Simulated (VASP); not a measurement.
# Ga2SnSe (P-3m1) in VASP: a series of runs

The runs below take Ga2SnSe through relaxation of cell and atoms, with PBE.

Everything below comes from runs of VASP 6.6.1. Logs are shortened: lines on timing, memory, paths and dates and some standing lists are left out, and cuts for length are marked.

### Step 1. Starting point

Symmetry: P-3m1, No. 164, trigonal system. The conventional cell has a = 3.775 Å, b = 3.775 Å, c = 6.707 Å, α = 90.00°, β = 90.00°, γ = 120.00°. Ga (site symmetry 3m) has 3 Sn at 2.72 Å and 3 Se at 2.78 Å as nearest neighbours. Sn (site symmetry -3m) has 6 Ga at 2.72 Å as nearest neighbours. Se (site symmetry -3m) has 6 Ga at 2.78 Å as nearest neighbours.

The cell was built by a generator and needn't be a form met in nature.

### Step 2. Relaxation of cell and atoms, PBE

INCAR reads:

```
SYSTEM = Ga2SnSe
ALGO     = Fast           ! electronic algorithm
EDIFF    = 1E-4           ! SCF threshold, eV
EDIFFG   = -0.08          ! ionic threshold
ENCUT    = 520            ! plane-wave cutoff, eV
GGA      = PE             ! functional
IBRION   = 2              ! ionic algorithm
ISIF     = 3              ! what is computed and relaxed
ISMEAR   = 0              ! smearing method
LASPH    = .True.         ! aspherical terms in the spheres
LCHARG   = .False.        ! write CHGCAR
LREAL    = .False.        ! projectors in reciprocal space
LWAVE    = .False.        ! write WAVECAR
NELM     = 60             ! most SCF steps
NSW      = 24             ! ionic steps
PREC     = Normal         ! precision mode
SIGMA    = 0.15           ! smearing width, eV
```

KPOINTS reads:

```
k-points
0
Gamma
  5 5 3
  0 0 0
```

POSCAR reads:

```
Ga2SnSe
1.0
    3.7746543500      0.0000000000      0.0000000000
   -1.8873271700      3.2689465600      0.0000000000
    0.0000000000      0.0000000000      6.7067477100
Ga Sn Se
2 1 1
Direct
    0.3333333300      0.6666666700      0.2574729900
    0.6666666700      0.3333333300      0.7425270100
    0.0000000000      0.0000000000      0.5000000000
    0.0000000000      0.0000000000      0.0000000000
```

Potentials or basis: VASP PAW PBE potentials, release 64 (Ga_d, Sn_d, Se).

Started as:

```sh
$ cat potpaw_PBE.64/Ga_d/POTCAR potpaw_PBE.64/Sn_d/POTCAR potpaw_PBE.64/Se/POTCAR > POTCAR
$ mpirun -np 1 vasp_std > vasp.out
```

OUTCAR:

```text
SYSTEM = Ga2SnSe
   EDIFF = 1E-4
   EDIFFG = -0.08
   ENCUT = 520
   GGA = PE
   IBRION = 2
   ISIF = 3
   ISMEAR = 0
   LASPH = .True.
   LREAL = .False.
   NELM = 60
   NSW = 24
   PREC = Normal

 ion  position               nearest neighbor table
   1  0.333  0.667  0.257-   3 2.72   3 2.72   3 2.72   4 2.78   4 2.78   4 2.78
   2  0.667  0.333  0.743-   3 2.72   3 2.72   3 2.72   4 2.78   4 2.78   4 2.78
   3  0.000  0.000  0.500-   1 2.72   2 2.72   1 2.72   2 2.72   2 2.72   1 2.72
   4  0.000  0.000  0.000-   1 2.78   2 2.78   1 2.78   2 2.78   2 2.78   1 2.78

  LATTYP: Found a hexagonal cell.
 ALAT       =     3.7746543500
 C/A-ratio  =     1.7767845975

  Lattice vectors:

 A1 = (   3.7746543500,   0.0000000000,   0.0000000000)
 A2 = (  -1.8873271700,   3.2689465600,   0.0000000000)
 A3 = (   0.0000000000,   0.0000000000,   6.7067477100)

Analysis of symmetry for initial positions (statically):
=====================================================================
 Subroutine PRICEL returns:
 Original cell was already a primitive cell.

 Routine SETGRP: Setting up the symmetry group for a
 hexagonal supercell.

 Subroutine GETGRP returns: Found 12 space group operations
 (whereof 12 operations were pure point group operations)
 out of a pool of 24 trial point group operations.

The static configuration has the point symmetry D_3d.

Analysis of symmetry for dynamics (positions and initial velocities):
=====================================================================
 Subroutine PRICEL returns:
 Original cell was already a primitive cell.

 Routine SETGRP: Setting up the symmetry group for a
 hexagonal supercell.

 Subroutine GETGRP returns: Found 12 space group operations
 (whereof 12 operations were pure point group operations)
 out of a pool of 24 trial point group operations.

The dynamic configuration has the point symmetry D_3d.

 Subroutine INISYM returns: Found 12 space group operations
 (whereof 12 operations are pure point group operations),
 and found     1 'primitive' translations

----------------------------------------------------------------------------------------

                                     Primitive cell

  volume of cell :      82.7555

  direct lattice vectors                    reciprocal lattice vectors
     3.774654350  0.000000000  0.000000000     0.264924920  0.152954473  0.000000000
    -1.887327170  3.268946560  0.000000000     0.000000000  0.305908947  0.000000000
     0.000000000  0.000000000  6.706747710     0.000000000  0.000000000  0.149103566

  length of vectors
[... 96 lines left out ...]
  Thomas-Fermi vector in A             =   2.473915
   LORBIT       =      0    0 simple, 1 ext, 2 COOP (PROOUT), +10 PAW based schemes
   GGA     = PE    functional components
   LHFCALC =     F    Hartree Fock is set to
   AEXX    =    0.0000 exact exchange contribution
   IVDW    =     0    specifies the selected vdW correction
   LEPSILON=     F    determine dielectric tensor
   LRPA    =     F    only Hartree local field effects (RPA)
 conjugate gradient relaxation of ions
 non-spin polarized calculation
 RMM-DIIS sequential band-by-band and
 Gauss-broadening in eV      SIGMA  =   0.15
  energy-cutoff  :      520.00
  volume of cell :       82.76
 maximum number of plane-waves:      2238
   NGX = 13   NGY = 13   NGZ = 25

--------------------------------------- Ionic step        1  -------------------------------------------

 number of electron      46.0000007 magnetization

 Free energy of the ion-electron system (eV)
  ---------------------------------------------------
  ext. energy  EPLUGINS =         0.00000000
  ---------------------------------------------------
  free energy    TOTEN  =       -13.02207316 eV

  energy without entropy =      -13.01641458  energy(sigma->0) =      -13.01924387

------------------------ aborting loop because EDIFF is reached ----------------------------------------

  FORCE on cell =-STRESS in cart. coord.  units (eV):
  Direction    XX          YY          ZZ          XY          YZ          ZX
  --------------------------------------------------------------------------------------
  -------------------------------------------------------------------------------------
  Total        3.9921615      3.9921615      6.1691732      0.0000000      0.0000000      0.0000000
  in kB       77.2897153     77.2897154    119.4374621      0.0000001      0.0000000      0.0000000
  external PRESSURE =      91.3389643 kB  Pullay stress =       0.0000000 kB
[... 25 lines left out ...]
--------------------------------------- Ionic step        2  -------------------------------------------

 number of electron      46.0000091 magnetization

 E-fermi :   5.0263     XC(G=0):  -9.9185

 val. band max:        4.9686146122   @ k =   0.2000  -0.0000   0.0000
 cond. band min:       5.0448508046   @ k =   0.0000   0.4000   0.3333
 fundamental gap:      0.0762361924
 Fermi energy:         5.0263476211

 k-point     1 :       0.0000    0.0000    0.0000
  band No.  band energies     occupation
      1     -16.5194      2.00000
      2     -16.5194      2.00000
      3     -16.4923      2.00000
      4     -16.4862      2.00000
      5     -16.4862      2.00000
      6      -9.9548      2.00000
[... 418 lines left out ...]
  FREE ENERGIE OF THE ION-ELECTRON SYSTEM (eV)
  ---------------------------------------------------
  free  energy   TOTEN  =       -13.3834599774 eV

  energy  without entropy=      -13.3580382129  energy(sigma->0) =      -13.37074910

[... ionic steps 4 to 8 ...]

--------------------------------------- Ionic step        9  -------------------------------------------

 number of electron      45.9999941 magnetization

------------------------ aborting loop because EDIFF is reached ----------------------------------------
[... 71 lines left out ...]
--------------------------------------- Ionic step       11  -------------------------------------------

 number of electron      46.0000023 magnetization

 Free energy of the ion-electron system (eV)
  ---------------------------------------------------
  ext. energy  EPLUGINS =         0.00000000
  ---------------------------------------------------
  free energy    TOTEN  =       -13.58824753 eV

  energy without entropy =      -13.56105383  energy(sigma->0) =      -13.57465068

 E-fermi :   5.5850     XC(G=0): -10.1477

 val. band max:        5.5790245942   @ k =   0.4000   0.0000   0.3333
 cond. band min:       5.5978538006   @ k =   0.2000   0.2000   0.0000
 fundamental gap:      0.0188292064
 Fermi energy:         5.5850468814

 k-point     1 :       0.0000    0.0000    0.0000
  band No.  band energies     occupation
      1     -16.0419      2.00000
      2     -16.0419      2.00000
      3     -16.0103      2.00000
      4     -15.9948      2.00000
      5     -15.9948      2.00000
      6      -9.3969      2.00000
[... 380 lines left out ...]
  FREE ENERGIE OF THE ION-ELECTRON SYSTEM (eV)
  ---------------------------------------------------
  free  energy   TOTEN  =       -13.5882475262 eV

  energy  without entropy=      -13.5610538281  energy(sigma->0) =      -13.57465068

 reached required accuracy - stopping structural energy minimisation
```

CONTCAR:

```text
Ga2SnSe
   1.00000000000000
     3.7648580483355762   -0.0000000000488308   -0.0000000000000000
    -1.8824290192230535    3.2604627138731690   -0.0000000000000000
     0.0000000000000000   -0.0000000000000000    7.6166966928356334
  Ga              Sn              Se
     2     1     1
Direct
     0.3333333300000021    0.6666666699999979    0.2225086784618376
     0.6666666699999979    0.3333333300000021    0.7774913215381625
     1.0000000000000000    0.0000000000000000    0.5000000000000000
     1.0000000000000000    0.0000000000000000    0.0000000000000000

  0.00000000E+00  0.00000000E+00  0.00000000E+00
  0.00000000E+00  0.00000000E+00  0.00000000E+00
  0.00000000E+00  0.00000000E+00  0.00000000E+00
  0.00000000E+00  0.00000000E+00  0.00000000E+00
```

Run time: 94 s. Hardware: 1 thread of Intel Xeon Platinum 8488C (Sapphire Rapids), shared host; peak memory 0.15 GiB.

What came out:

```yaml
Free_energy: -13.5882 eV
Relaxed_volume: 23.37 Å³/atom
Relaxed_cell: a = 3.765 Å, b = 3.765 Å, c = 7.617 Å, α = 90.00°, β = 90.00°, γ = 120.00°
Space_group_after_relaxing_to_0.05_Å: P-3m1 (No. 164)
Energy_gained_by_relaxing: 141.5 meV/atom
Ionic_steps: 11
Pressure_after_relaxing: 0.0 GPa
Largest_force_after_relaxing: 0.025 eV/Å
Band_gap_on_the_k_mesh: none (metal or under the smearing width)
```

Forces on the atoms (eV/Å):
```
Ga   0.000  0.000  0.025
Ga   0.000  0.000 -0.025
Sn   0.000  0.000  0.000
Se   0.000  0.000  0.000
```

Stress tensor (GPa, compression positive):
```
 0.08  0.00  0.00
 0.00  0.08  0.00
 0.00  0.00 -0.13
```

Step by step:
```
step  energy change (eV)  largest force (eV/Å)  pressure (GPa)  volume (Å³)
   1              0.0000                1.0315            9.13        82.76
   2             -0.3575                0.7080           -1.95        97.68
   3             -0.3614                0.7727           -0.58        95.26
   4             -0.3621                0.6999           -0.99        95.73
   5             -0.4220                0.5900           -0.61        95.13
   6             -0.5396                0.0702            0.24        93.33
   7             -0.5453                0.1384            0.05        92.79
   8             -0.5453                0.0006            0.61        92.90
   9             -0.5588                0.0748           -0.35        94.64
  10             -0.5593                0.0520           -0.78        94.89
  11             -0.5662                0.0255            0.01        93.50
```

Final structure:
```xyz
4
Lattice="3.7649 0.0000 0.0000 -1.8824 3.2605 0.0000 0.0000 0.0000 7.6167" Properties=species:S:1:pos:R:3 pbc="T T T"
Ga    0.0000    2.1736    1.6948
Ga    1.8824    1.0868    5.9219
Sn    3.7649    0.0000    3.8083
Se    3.7649    0.0000    0.0000
```

Levels at points of the mesh, in eV from the Fermi level:
```tsv
k point	band 19	band 20	band 21	band 22	band 23	band 24	band 25	band 26	band 27
(0.00, 0.00, 0.00)	-2.36	-2.08	-1.48	-1.48	3.48	3.48	3.57	3.64	3.64
```

Caveat: the k mesh is coarse (spacing up to 0.38 Å⁻¹), so the values aren't converged; the relaxation stopped at a loose force limit of 0.08 eV/Å, so its end isn't a converged minimum.

### Step 3. Relaxation of cell and atoms, PBE

This run uses another cell than the first one, of 22.18 Å³/atom, 1.072 times its volume.

INCAR is that of step 2.

KPOINTS reads:

```
k-points
0
Gamma
  4 4 3
  0 0 0
```

POSCAR reads:

```
Ga2SnSe
1.0
    3.9700000000      0.0000000000      0.0000000000
    0.0000000000      3.9700000000      0.0000000000
    0.0000000000      0.0000000000      5.6300000000
Ga Sn Se
2 1 1
Direct
    0.5000000000      0.0000000000      0.7500000000
    0.0000000000      0.5000000000      0.2500000000
    0.0000000000      0.0000000000      0.0000000000
    0.5000000000      0.5000000000      0.5000000000
```

Potentials or basis: VASP PAW PBE potentials, release 64 (Ga_d, Sn_d, Se).

Started as:

```sh
$ cat potpaw_PBE.64/Ga_d/POTCAR potpaw_PBE.64/Sn_d/POTCAR potpaw_PBE.64/Se/POTCAR > POTCAR
$ mpirun -np 1 vasp_std > vasp.out
```

Run time: 60 s. Hardware: 1 thread of Intel Xeon Platinum 8488C (Sapphire Rapids), shared host; peak memory 0.17 GiB.

The run converged. Its results:

```yaml
Free_energy: -13.7928 eV
Relaxed_volume: 28.61 Å³/atom
Relaxed_cell: a = 4.445 Å, b = 4.445 Å, c = 5.792 Å, α = 90.00°, β = 90.00°, γ = 90.00°
Space_group_after_relaxing_to_0.05_Å: P-4m2 (No. 115)
Energy_gained_by_relaxing: 297.0 meV/atom
Ionic_steps: 8
Pressure_after_relaxing: -0.3 GPa
Largest_force_after_relaxing: 0.058 eV/Å
Band_gap_on_the_k_mesh: none (metal or under the smearing width)
```

Forces in eV/Å, atoms in the order of the input:
```
Ga   0.000  0.000  0.058
Ga   0.000  0.000 -0.058
Sn   0.000  0.000  0.000
Se   0.000  0.000  0.000
```

Stress tensor (GPa, compression positive):
```
-0.19  0.00  0.00
 0.00 -0.19  0.00
 0.00  0.00 -0.45
```

Step by step:
```csv
step,energy change (eV),largest force (eV/Å),pressure (GPa),volume (Å³)
1,0.0000,0.4331,18.25,88.73
2,-1.0383,0.1502,-3.06,125.29
3,-1.1513,0.1357,0.24,113.55
4,-1.1514,0.1798,-0.21,114.41
5,-1.1599,0.1003,-0.07,114.43
6,-1.1800,0.0244,-0.67,114.46
7,-1.1820,0.1763,-0.24,114.27
8,-1.1878,0.0581,-0.27,114.43
```

Final structure:
```yaml
crystal:
  lattice:
    - [4.44482, 0.00000, 0.00000]
    - [0.00000, 4.44482, 0.00000]
    - [0.00000, 0.00000, 5.79186]
  atoms:
    - { symbol: Ga, position: [0.50000, 0.00000, 0.75535] }
    - { symbol: Ga, position: [0.00000, 0.50000, 0.24465] }
    - { symbol: Sn, position: [0.00000, 0.00000, 0.00000] }
    - { symbol: Se, position: [0.50000, 0.50000, 0.50000] }
```

Levels at points of the mesh, in eV from the Fermi level:
```csv
k point,band 19,band 20,band 21,band 22,band 23,band 24,band 25,band 26,band 27
"(0.00, 0.00, 0.00)",-3.38,-3.38,-0.96,-0.79,0.04,0.04,1.51,1.71,3.01
"(0.50, 0.00, 0.00)",-4.78,-3.34,-2.97,-2.57,-0.32,0.93,2.71,3.85,3.97
"(0.50, 0.50, 0.00)",-6.67,-3.51,-2.51,-2.51,-1.20,0.93,1.40,1.40,2.31
```

Caveat: the k mesh is coarse (spacing up to 0.40 Å⁻¹), so the values aren't converged; the volume moved by over 15 % at a fixed basis, so the end points are rough; the relaxation stopped at a loose force limit of 0.08 eV/Å, so its end isn't a converged minimum.
